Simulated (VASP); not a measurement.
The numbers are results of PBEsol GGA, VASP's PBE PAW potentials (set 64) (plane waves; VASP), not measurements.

VASP ran on this input.

**INCAR**
```
# general
SYSTEM   =  MnI2
PREC     =  Accurate
ENCUT    =  300   # plane-wave cut-off (eV)
LREAL    =  .False.   # projection in real space or not
LASPH    =  .True.

# electronic loop
EDIFF    =  1E-6
NELM     =  100
ALGO     =  Normal
LMAXMIX  =  4

# smearing
ISMEAR   =  -1   # Fermi-Dirac
SIGMA    =  0.05

# functional
GGA      =  PS   # PBEsol

# spin
ISPIN    =  2   # spin-polarised

# ions
ISIF     =  2   # forces and stress, cell fixed

# output
LWAVE    =  .False.
LCHARG   =  .False.
LORBIT   =  11   # lm-projected
```

File POSCAR:
```
MnI2
1
    4.0852080000     0.0000000000     0.0000000000
   -2.0426040000     3.5378940000     0.0000000000
    0.0000000000     0.0000000000     7.0032760000
Mn I
1 2
Direct
  0.0000000000   0.0000000000   0.0000000000
  0.3333330000   0.6666670000   0.2308900000
  0.6666670000   0.3333330000   0.7691100000
```

File KPOINTS:
```
Automatic mesh
0
Gamma
5 5 3
0 0 0
```

POTCAR, in this order: Mn_pv I (PBE.64 set). Program: vasp_std. The INCAR's line for the spin-polarised start is left out here.

The resulting files:

File OUTCAR:
```
 ion  position               nearest neighbor table
   1  0.000  0.000  0.000-   2 2.86   3 2.86   3 2.86   2 2.86   3 2.86   2 2.86
   2  0.333  0.667  0.231-   1 2.86   1 2.86   1 2.86
   3  0.667  0.333  0.769-   1 2.86   1 2.86   1 2.86
  LATTYP: Found a hexagonal cell.
 ALAT       =     4.0852080000
 C/A-ratio  =     1.7143009609
 Subroutine PRICEL returns:
 Original cell was already a primitive cell.
 Subroutine GETGRP returns: Found 12 space group operations
The static configuration has the point symmetry D_3d.
The dynamic configuration has the point symmetry D_3d.
The overall configuration has the point symmetry D_3d.
 Subroutine INISYM returns: Found 12 space group operations
 Subroutine IBZKPT returns following result:
 Found     12 irreducible k-points:

 Following reciprocal coordinates:
            Coordinates               Weight
  0.000000  0.000000  0.000000      1.000000
  0.200000 -0.000000  0.000000      6.000000
  0.400000 -0.000000  0.000000      6.000000
  0.200000  0.200000  0.000000      6.000000
  0.400000  0.200000  0.000000      6.000000
  0.000000  0.000000  0.333333      2.000000
  0.200000 -0.000000  0.333333      6.000000
  0.000000  0.200000  0.333333      6.000000
  0.400000 -0.000000  0.333333      6.000000
  0.000000  0.400000  0.333333      6.000000
  0.200000  0.200000  0.333333     12.000000
  0.400000  0.200000  0.333333     12.000000
   k-points           NKPTS =     12   k-points in BZ     NKDIM =     12   number of bands    NBANDS=     19
   number of dos      NEDOS =    301   number of ions     NIONS =      3
   total plane-waves  NPLWV =  23040
   dimension x,y,z NGX =    24 NGY =   24 NGZ =   40
   dimension x,y,z NGXF=    48 NGYF=   48 NGZF=   80
   ions per type =               1   2
   PREC   = accura    normal or accurate (medium, high low for compatibility)
   ISTART =      0    job   : 0-new  1-cont  2-samecut
   ICHARG =      2    charge: 1-file 2-atom 10-const
...
```

File OSZICAR:
```
       N       E                     dE             d eps       ncg     rms          rms(c)
DAV:   1     0.121238203797E+03    0.12124E+03   -0.10512E+04  1104   0.808E+02
DAV:   2    -0.682951021258E+01   -0.12807E+03   -0.12390E+03  1060   0.228E+02
DAV:   3    -0.146972895872E+02   -0.78678E+01   -0.77792E+01  1054   0.584E+01
DAV:   4    -0.148850035117E+02   -0.18771E+00   -0.18752E+00  1229   0.912E+00
DAV:   5    -0.148868086131E+02   -0.18051E-02   -0.18045E-02  1088   0.829E-01    0.105E+01
DAV:   6    -0.142325892825E+02    0.65422E+00   -0.91524E+00  1054   0.308E+01    0.976E+00
DAV:   7    -0.142552973243E+02   -0.22708E-01   -0.68036E-01  1003   0.105E+01    0.531E+00
DAV:   8    -0.142523148090E+02    0.29825E-02   -0.74512E-02  1091   0.258E+00    0.275E+00
DAV:   9    -0.142486418302E+02    0.36730E-02   -0.18400E-02  1072   0.152E+00    0.457E-01
DAV:  10    -0.142495769078E+02   -0.93508E-03   -0.24924E-03   972   0.364E-01    0.171E-01
DAV:  11    -0.142496752310E+02   -0.98323E-04   -0.14121E-04   981   0.105E-01    0.105E-01
DAV:  12    -0.142497058069E+02   -0.30576E-04   -0.13698E-04  1041   0.860E-02    0.458E-02
DAV:  13    -0.142497092951E+02   -0.34882E-05   -0.29907E-05  1020   0.517E-02    0.223E-02
DAV:  14    -0.142497096498E+02   -0.35468E-06   -0.19565E-06   755   0.814E-03
   1 F= -.14249710E+02 E0= -.14249702E+02  d E =-.144913E-04  mag=     4.9999
```

**OUTCAR**
```
------------------------ aborting loop because EDIFF is reached ----------------------------------------
  FORCE on cell =-STRESS in cart. coord.  units (eV):
  Direction    XX          YY          ZZ          XY          YZ          ZX
  --------------------------------------------------------------------------------------
  Total       -0.1136611     -0.1136611      0.1013846      0.0000000     -0.0000000      0.0000000
  in kB       -1.7991280     -1.7991281      1.6048058      0.0000000     -0.0000000      0.0000000
  external PRESSURE =      -0.6644834 kB  Pullay stress =       0.0000000 kB
  volume of cell :      101.22
      direct lattice vectors                 reciprocal lattice vectors
     4.085208000  0.000000000  0.000000000     0.244785578  0.141327015  0.000000000
    -2.042604000  3.537894000  0.000000000     0.000000000  0.282654031  0.000000000
     0.000000000  0.000000000  7.003276000     0.000000000  0.000000000  0.142790317
 POSITION                                       TOTAL-FORCE (eV/Angst)
 -----------------------------------------------------------------------------------
      0.00000      0.00000      0.00000         0.000000      0.000000     -0.000000
     -0.00000      2.35860      1.61699         0.000000      0.000000      0.080091
      2.04261      1.17930      5.38629        -0.000000      0.000000     -0.080091
 -----------------------------------------------------------------------------------
    total drift:                               -0.000000     -0.000000      0.000000
  FREE ENERGIE OF THE ION-ELECTRON SYSTEM (eV)
  ---------------------------------------------------
  free  energy   TOTEN  =       -14.2497096498 eV

  energy  without entropy=      -14.2496951585  energy(sigma->0) =      -14.24970240

 total charge

# of ion       s       p       d       tot
------------------------------------------
    1        0.218   6.159   4.921  11.299
    2        1.508   2.779   0.022   4.309
    3        1.508   2.779   0.022   4.309
--------------------------------------------------
tot          3.234  11.718   4.965  19.917

 magnetization (x)

# of ion       s       p       d       tot
------------------------------------------
    1        0.038   0.030   4.269   4.337
    2        0.009   0.090   0.007   0.106
    3        0.009   0.090   0.007   0.106
--------------------------------------------------
tot          0.056   0.210   4.283   4.549
```
(Selected blocks of OUTCAR.)

At this cut-off the stress carries a Pulay error, which pulls relaxed volumes low. The run has a spin-polarised start. With one Mn per cell, the order is ferromagnetic. Other spin orders were not tried in this run.

The structure comes from a computed database's MnI2 entry (P-3m1); how it stands against other phases isn't given here. The cell was not relaxed at this level: the entry's lattice vectors were scaled by 0.98 before the run, which makes the volume 5.9 % smaller than the entry's.
